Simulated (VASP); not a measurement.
All values below come from PBE GGA, VASP's PBE PAW potentials (set 64) (plane waves; VASP).

The input files of a VASP run:

**INCAR**
```
SYSTEM=Ba
PREC=Accurate; ENCUT=475; LREAL=.FALSE.
LASPH=.TRUE.
EDIFF=1E-6; NELM=100; ALGO=Normal
LMAXMIX=4
ISMEAR=1; SIGMA=0.1
GGA=PE
ISIF=2
LWAVE=.FALSE.; LCHARG=.FALSE.
```

File POSCAR:
```
Ba
1
   -2.5579860000     2.4435340000     2.5203420000
    2.5579860000    -2.4435340000     2.5203420000
    2.5579860000     2.4435340000    -2.5203420000
Ba
1
Direct
  0.0000000000   0.0000000000   0.0000000000
```

**KPOINTS**
```
Regular mesh
0
G
  9 9 9
0 0 0
```

POTCAR, in this order: Ba_sv (PBE.64 set). Program: vasp_std.

The run wrote:

### OSZICAR
```
       N       E                     dE             d eps       ncg     rms          rms(c)
DAV:   1     0.545910226776E+02    0.54591E+02   -0.41183E+03  2258   0.851E+02
DAV:   2     0.356930697699E+00   -0.54234E+02   -0.53471E+02  2671   0.148E+02
DAV:   3    -0.184988485730E+01   -0.22068E+01   -0.21917E+01  2871   0.343E+01
DAV:   4    -0.190469336477E+01   -0.54809E-01   -0.54734E-01  3503   0.472E+00
DAV:   5    -0.190536830809E+01   -0.67494E-03   -0.67474E-03  3167   0.324E-01    0.163E+00
DAV:   6    -0.190501765139E+01    0.35066E-03   -0.27470E-03  3111   0.622E-01    0.969E-01
DAV:   7    -0.190546115877E+01   -0.44351E-03   -0.64430E-03  2527   0.102E+00    0.438E-02
DAV:   8    -0.190564724913E+01   -0.18609E-03   -0.35190E-04  3683   0.126E-01    0.290E-02
DAV:   9    -0.190565437484E+01   -0.71257E-05   -0.81212E-06  2900   0.309E-02    0.745E-03
DAV:  10    -0.190565601661E+01   -0.16418E-05   -0.46274E-06  3187   0.160E-02    0.203E-03
DAV:  11    -0.190565614113E+01   -0.12451E-06   -0.42197E-07  1469   0.777E-03
   1 F= -.19056561E+01 E0= -.19052947E+01  d E =-.108421E-02
```

File OUTCAR:
```
------------------------ aborting loop because EDIFF is reached ----------------------------------------
  FORCE on cell =-STRESS in cart. coord.  units (eV):
  Direction    XX          YY          ZZ          XY          YZ          ZX
  --------------------------------------------------------------------------------------
  Total        0.0176177      0.0876590      0.0308604      0.0000000      0.0000000      0.0000000
  in kB        0.4479435      2.2287998      0.7846508      0.0000000      0.0000000      0.0000000
  external PRESSURE =       1.1537981 kB  Pullay stress =       0.0000000 kB
  volume of cell :       63.01
      direct lattice vectors                 reciprocal lattice vectors
    -2.557986000  2.443534000  2.520342000     0.000000000  0.204621667  0.198385775
     2.557986000 -2.443534000  2.520342000     0.195466277  0.000000000  0.198385775
     2.557986000  2.443534000 -2.520342000     0.195466277  0.204621667  0.000000000
 POSITION                                       TOTAL-FORCE (eV/Angst)
 -----------------------------------------------------------------------------------
      0.00000      0.00000      0.00000        -0.000000      0.000000      0.000000
 -----------------------------------------------------------------------------------
    total drift:                                0.000000      0.000000     -0.000000
  FREE ENERGIE OF THE ION-ELECTRON SYSTEM (eV)
  ---------------------------------------------------
  free  energy   TOTEN  =        -1.9056561411 eV

  energy  without entropy=       -1.9045719312  energy(sigma->0) =       -1.90529474
```
(Selected blocks of OUTCAR.)

### OUTCAR
```
 val. band max:        1.6721638978   @ k =  -0.3333  -0.4444   0.2222

 cond. band min:       1.6788472143   @ k =  -0.3333  -0.4444   0.1111


 Fermi energy:         1.6756146632

 k-point     1 :       0.0000    0.0000    0.0000
  band No.  band energies     occupation
      1     -27.2411      2.00000
      2     -12.1906      2.00000
      3     -12.1905      2.00000
      4     -12.1902      2.00000
      5      -1.1053      2.00000
      6       3.3271     -0.00000
      7       3.5177     -0.00000
      8       3.6020     -0.00000
      9       4.6898      0.00000

 k-point     2 :       0.1111    0.0000   -0.0000
  band No.  band energies     occupation
      1     -27.2360      2.00000
      2     -12.2478      2.00000
      3     -12.2090      2.00000
      4     -12.1918      2.00000
      5      -0.8718      2.00000
      6       3.2121     -0.00000
      7       3.4619     -0.00000
      8       3.6727     -0.00000
      9       4.6505      0.00000

 k-point     3 :       0.2222    0.0000   -0.0000
  band No.  band energies     occupation
      1     -27.2229      2.00000
      2     -12.3881      2.00000
      3     -12.2553      2.00000
      4     -12.1953      2.00000
      5      -0.2569      2.00000
      6       2.8173     -0.00000
      7       2.9703     -0.00000
      8       4.3482      0.00000
      9       4.7174      0.00000

 k-point     4 :       0.3333    0.0000   -0.0000
  band No.  band energies     occupation
      1     -27.2080      2.00000
      2     -12.5400      2.00000
      3     -12.3070      2.00000
      4     -12.1994      2.00000
      5       0.4334      2.00000
      6       2.4497     -0.00000
      7       2.6464     -0.00000
      8       4.9424      0.00000
      9       5.1081      0.00000

 k-point     5 :       0.4444    0.0000   -0.0000
  band No.  band energies     occupation
      1     -27.1983      2.00000
      2     -12.6352      2.00000
      3     -12.3402      2.00000
...
```

Unless said otherwise, spin-orbit coupling is left out, though it shifts the bands of the heavy elements here.

The crystal is bcc Ba with its cell strained to body-centred orthorhombic (Immm). The cell was not relaxed at this level. The run is one of a series of settings (ENCUT = 475 against the base run), some of them coarse on purpose.
